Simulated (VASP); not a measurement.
Data:

```yaml
crystal:
  lattice:
    - [0.00000, 2.72052, 2.72052]
    - [2.72052, 0.00000, 2.72052]
    - [2.72052, 2.72052, 0.00000]
  atoms:
    - { symbol: Zn, position: [0.00000, 0.00000, 0.00000] }
    - { symbol: S, position: [0.28676, 0.21324, 0.28676] }
```

All values below come from PBE GGA, VASP's PBE PAW potentials (set 64) (plane waves; VASP 6.6.1). Run with 480 eV cut-off, 8×8×8 Γ-centred mesh, Gaussian smearing of 0.050 eV, potentials Zn S.

Q: Which forces act on the atoms, in eV/Å?

A: 
```json
[
 {"atom": "Zn1", "Fx": "0.000", "Fy": "1.058", "Fz": "0.000"},
 {"atom": "S2", "Fx": "0.000", "Fy": "-1.058", "Fz": "0.000"}
]
```

Q: Give the stress tensor in GPa (positive for a compressed cell).

A: 
```
 1.84   0.00  -4.11
 0.00   0.65   0.00
-4.11   0.00   1.84
```
The pressure is its mean diagonal, 1.45 GPa.

The compound is ZnS in the zinc blende structure. This cell was strained or had an atom moved on purpose.
